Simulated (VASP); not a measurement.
# Na3Y (Pm-3m) in VASP: relaxation of cell and atoms with PBEsol

Aim: the relaxation of cell and atoms of Na3Y with PBEsol.

Everything below comes from runs of VASP 6.6.1. Logs are shortened: lines on timing, memory, paths and dates and some standing lists are left out, and cuts for length are marked.

**1. The cell of the first run**

Symmetry: Pm-3m, No. 221, cubic system. The conventional cell has a = 5.315 Å, b = 5.315 Å, c = 5.315 Å, α = 90.00°, β = 90.00°, γ = 90.00°. Within 4.9 Å of Na (site symmetry 4/mmm) lie 8 Na at 3.76 Å and 4 Y at 3.76 Å. Y (site symmetry m-3m) has 12 Na at 3.76 Å within 4.9 Å.

**2. Relaxation of cell and atoms, PBEsol**

The input, INCAR:

```
PREC     = Accurate       # precision mode
ENCUT    = 600            # plane-wave cutoff, eV
EDIFF    = 1E-6           # SCF threshold, eV
ISMEAR   = 1              # smearing method
SIGMA    = 0.1            # smearing width, eV
LREAL    = False          # projectors in reciprocal space
LASPH    = True           # aspherical terms in the spheres
NELM     = 60             # most SCF steps
ALGO     = Normal         # electronic algorithm
ISIF     = 3              # what is computed and relaxed
LWAVE    = False          # write WAVECAR
LCHARG   = False          # write CHGCAR
GGA      = PS             # functional
IBRION   = 2              # ionic algorithm
NSW      = 60             # ionic steps
EDIFFG   = -0.02          # ionic threshold
```

The input, KPOINTS:

```
regular mesh
0
Gamma
  4 4 4
```

The input, POSCAR:

```
Na3Y
1.0
    5.3150000000      0.0000000000      0.0000000000
    0.0000000000      5.3150000000      0.0000000000
    0.0000000000      0.0000000000      5.3150000000
Na Y
3 1
Direct
    0.0000000000      0.0000000000      0.0000000000
    0.0000000000      0.5000000000      0.5000000000
    0.5000000000      0.0000000000      0.5000000000
    0.5000000000      0.5000000000      0.0000000000
```

Potentials or basis: VASP PAW PBE potentials, release 64 (Na_pv, Y_sv).

Run with:

```console
cat potpaw_PBE.64/Na_pv/POTCAR potpaw_PBE.64/Y_sv/POTCAR > POTCAR
mpirun -np 1 vasp_std > vasp.out
```

OUTCAR:

```text
PREC = Accurate
   ENCUT = 600
   EDIFF = 1E-6
   ISMEAR = 1
   LREAL = False
   LASPH = True
   NELM = 60
   ISIF = 3
   GGA = PS
   IBRION = 2
   NSW = 60
   EDIFFG = -0.02

 ion  position               nearest neighbor table
   1  0.000  0.000  0.000-
   2  0.000  0.500  0.500-
   3  0.500  0.000  0.500-
   4  0.500  0.500  0.000-

  LATTYP: Found a simple cubic cell.
 ALAT       =     5.3150000000

  Lattice vectors:

 A1 = (   5.3150000000,   0.0000000000,   0.0000000000)
 A2 = (   0.0000000000,   5.3150000000,   0.0000000000)
 A3 = (   0.0000000000,   0.0000000000,   5.3150000000)

Analysis of symmetry for initial positions (statically):
=====================================================================
 Subroutine PRICEL returns:
 Original cell was already a primitive cell.

 Routine SETGRP: Setting up the symmetry group for a
 simple cubic supercell.

 Subroutine GETGRP returns: Found 48 space group operations
 (whereof 16 operations were pure point group operations)
 out of a pool of 48 trial point group operations.

The static configuration has the point symmetry D_4h.
 The point group associated with its full space group is O_h .

Analysis of symmetry for dynamics (positions and initial velocities):
=====================================================================
 Subroutine PRICEL returns:
 Original cell was already a primitive cell.

 Routine SETGRP: Setting up the symmetry group for a
 simple cubic supercell.

 Subroutine GETGRP returns: Found 48 space group operations
 (whereof 16 operations were pure point group operations)
 out of a pool of 48 trial point group operations.

The dynamic configuration has the point symmetry D_4h.
 The point group associated with its full space group is O_h .

 Subroutine INISYM returns: Found 48 space group operations
 (whereof 16 operations are pure point group operations),
 and found     1 'primitive' translations

----------------------------------------------------------------------------------------

                                     Primitive cell

  volume of cell :     150.1446

  direct lattice vectors                    reciprocal lattice vectors
     5.315000000  0.000000000  0.000000000     0.188146754  0.000000000  0.000000000
     0.000000000  5.315000000  0.000000000     0.000000000  0.188146754  0.000000000
[... 60 lines left out ...]
   dimension x,y,z NGXF=    84 NGYF=   84 NGZF=   84
   ions per type =               3   1
   NGX,Y,Z   is equivalent  to a cutoff of  13.14, 13.14, 13.14 a.u.
   NGXF,Y,Z  is equivalent  to a cutoff of  26.27, 26.27, 26.27 a.u.
 SYSTEM =  unknown system
   PREC   = accura    normal or accurate (medium, high low for compatibility)
   ISTART =      0    job   : 0-new  1-cont  2-samecut
   ICHARG =      2    charge: 1-file 2-atom 10-const
   ISPIN  =      1    spin polarized calculation?
   LNONCOLLINEAR =      F non collinear calculations
   LSORBIT =      F    spin-orbit coupling
   LASPH  =      T    aspherical Exc in radial PAW
   ENCUT  =  600.0 eV  44.10 Ry    6.64 a.u.  10.62 10.62 10.62*2*pi/ulx,y,z
   NELM   =     60;   NELMIN=  2; NELMDL= -5     # of ELM steps
   EDIFF  = 0.1E-05   stopping-criterion for ELM
   LREAL  =      F    real-space projection
   EDIFFG = -.2E-01   stopping-criterion for IOM
   NSW    =     60    number of steps for IOM
   IBRION =      2    ionic relax: 0-MD 1-quasi-New 2-CG
   NFREE  =      1    steps in history (QN), initial steepest desc. (CG)
   ISIF   =      3    stress and relaxation
   ISYM   =      2    0-nonsym 1-usesym 2-fastsym
   POTIM  = 0.5000    time-step for ionic-motion
   TEBEG  =    0.0;   TEEND  =   0.0 temperature during run
   PSTRESS=    0.0 pullay stress
   NELECT =      32.0000    total number of electrons
   NUPDOWN=      -1.0000    fix difference up-down
   EMIN   =  10.00;   EMAX   =-10.00  energy-range for DOS
   EFERMI =   0.00;   METHOD = LEGACY
   ISMEAR =     1;   SIGMA  =   0.10  broadening in eV -4-tet -1-fermi 0-gaus
   EFERMI_NEDOS =   21; number of points for ismear=-14 and -15
   IALGO  =     38    algorithm
   IMIX   =      4    mixing-type and parameters
     AMIX     =   0.40;   BMIX     =  1.00
     AMIX_MAG =   1.60;   BMIX_MAG =  1.00
  volume/ion in A,a.u.               =      37.54       253.31
  Fermi-wavevector in a.u.,A,eV,Ry     =   0.977886  1.847937 13.010721  0.956261
  Thomas-Fermi vector in A             =   2.108618
   LORBIT       =      0    0 simple, 1 ext, 2 COOP (PROOUT), +10 PAW based schemes
   GGA     = PS    functional components
   LHFCALC =     F    Hartree Fock is set to
   AEXX    =    0.0000 exact exchange contribution
   IVDW    =     0    specifies the selected vdW correction
   LEPSILON=     F    determine dielectric tensor
   LRPA    =     F    only Hartree local field effects (RPA)
 conjugate gradient relaxation of ions
 non-spin polarized calculation
 Methfessel and Paxton  Order N= 1 SIGMA  =   0.10
  energy-cutoff  :      600.00
  volume of cell :      150.14
 maximum number of plane-waves:      5056
   NGX = 21   NGY = 21   NGZ = 21

--------------------------------------- Ionic step        1  -------------------------------------------

 number of electron      31.9999952 magnetization

 Free energy of the ion-electron system (eV)
  ---------------------------------------------------
  ext. energy  EPLUGINS =         0.00000000
  ---------------------------------------------------
  free energy    TOTEN  =        -9.40911683 eV

  energy without entropy =       -9.40062855  energy(sigma->0) =       -9.40628740

------------------------ aborting loop because EDIFF is reached ----------------------------------------

  FORCE on cell =-STRESS in cart. coord.  units (eV):
  Direction    XX          YY          ZZ          XY          YZ          ZX
  --------------------------------------------------------------------------------------
  -------------------------------------------------------------------------------------
  Total       -1.3066178     -1.3066178     -1.3066178      0.0000000     -0.0000000      0.0000000
  in kB      -13.9427794    -13.9427794    -13.9427794      0.0000000     -0.0000000      0.0000000
  external PRESSURE =     -13.9427794 kB  Pullay stress =       0.0000000 kB
[... 101 lines left out ...]
--------------------------------------- Ionic step        4  -------------------------------------------

 number of electron      32.0000041 magnetization

 Free energy of the ion-electron system (eV)
  ---------------------------------------------------
  ext. energy  EPLUGINS =         0.00000000
  ---------------------------------------------------
  free energy    TOTEN  =        -9.49198055 eV

  energy without entropy =       -9.48636596  energy(sigma->0) =       -9.49010902

 E-fermi :   1.0829     XC(G=0):  -7.5684

 val. band max:        1.0142499193   @ k =   0.2500   0.0000   0.0000
 cond. band min:       1.0839535493   @ k =   0.5000   0.2500   0.0000
 fundamental gap:      0.0697036301
 Fermi energy:         1.0828820042

 k-point     1 :       0.0000    0.0000    0.0000
  band No.  band energies     occupation
      1     -42.9404      2.00000
      2     -23.0321      2.00000
      3     -23.0321      2.00000
      4     -23.0321      2.00000
      5     -22.9899      2.00000
      6     -22.9899      2.00000
[... 250 lines left out ...]
  FREE ENERGIE OF THE ION-ELECTRON SYSTEM (eV)
  ---------------------------------------------------
  free  energy   TOTEN  =        -9.4919805492 eV

  energy  without entropy=       -9.4863659643  energy(sigma->0) =       -9.49010902

 reached required accuracy - stopping structural energy minimisation
```

Wall time 92 s (1 thread of Oxide Virtual Turin-like, shared host); peak memory 0.26 GiB.

Results:

```
Free energy                           : -9.4920 eV
Relaxed volume                        : 33.24 Å³/atom
Relaxed cell                          : a = 5.104 Å, b = 5.104 Å, c = 5.104 Å, α = 90.00°, β = 90.00°, γ = 90.00°
Space group after relaxing (to 0.1 Å) : Pm-3m (No. 221)
Energy gained by relaxing             : 20.7 meV/atom
Ionic steps                           : 4
Pressure after relaxing               : 0.0 GPa
Band gap on the k mesh                : zero (bands 16 and 17 overlap by 0.68 eV)
```

Step by step:
```tsv
step	energy change (eV)	largest force (eV/Å)	pressure (GPa)	volume (Å³)
1	0.0000	0.0000	-1.39	150.14
2	-0.0514	0.0000	-0.94	143.16
3	-0.0823	0.0000	-0.13	134.29
4	-0.0829	0.0000	0.01	132.95
```

Final structure:
```
Na Y
1.0
     5.10386    0.00000    0.00000
     0.00000    5.10386    0.00000
     0.00000    0.00000    5.10386
Na Y
3 1
Direct
  0.00000 0.00000 0.00000
  0.00000 0.50000 0.50000
  0.50000 0.00000 0.50000
  0.50000 0.50000 0.00000
```

Caveat: the PAW data sets were made with another functional, which shifts forces and pressure a little.

The gap in the log of VASP goes by the Fermi energy; the results here count the filled bands.